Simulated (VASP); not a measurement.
VASP runs on PtS2 (atoms displaced from the space group 164 structure) share one base input (PBE GGA, plane waves, VASP's PBE PAW potentials (set 64)) and change the settings named in each case.

**INCAR**
```
SYSTEM = PtS2
PREC = Accurate; ENCUT = 400; LREAL = .False.
LASPH = .True.
EDIFF = 1E-6; NELM = 100; ALGO = Normal
LMAXMIX = 6
ISMEAR = 0; SIGMA = 0.05
GGA = PE
ISIF = 2
LWAVE = .False.; LCHARG = .False.
```

KPOINTS:
```
Automatic mesh
0
Gamma
  7 7 4
0 0 0
```

File POSCAR:
```
PtS2
1
    1.7997510000    -3.0709370000     0.0000000000
    1.7997510000     3.0709370000     0.0000000000
    0.0000000000     0.0000000000     5.1381910000
Pt S
1 2
Direct
  0.0000000000   0.0000000000   0.0000000000
  0.3333330000   0.6666670000   0.2300000000
  0.6806350000   0.3473010000   0.7700000000
```

POTCAR, in this order: Pt S (PBE.64 set). Program: vasp_std.

| change | E(σ→0) (eV/atom) | plane waves |
|---|---|---|
| base run | -5.1250 | 1046 |
| PREC = Low | -5.1254 | 1046 |
| PREC = Normal | -5.1250 | 1046 |
| PREC = Single | -5.1251 | 1046 |
| ADDGRID = .TRUE. | -5.1250 | 1046 |
| LASPH = .FALSE. | -5.1196 | 1046 |
| LREAL = Auto | -5.1253 | 1046 |
 Unless said otherwise, spin-orbit coupling is left out, though it shifts the bands of the heavy elements here.

Left out are runs that ran out of time, are held back, or changed the cell or the kind of run, fixed moments of cells without a moment, rows past the twelfth, gaps on odd meshes, pressures of charged cells and columns that move by less than the noise.

The compound is PtS2 in the 1T layered structure. The cell was not relaxed at this level, it is distorted from the ideal structure.
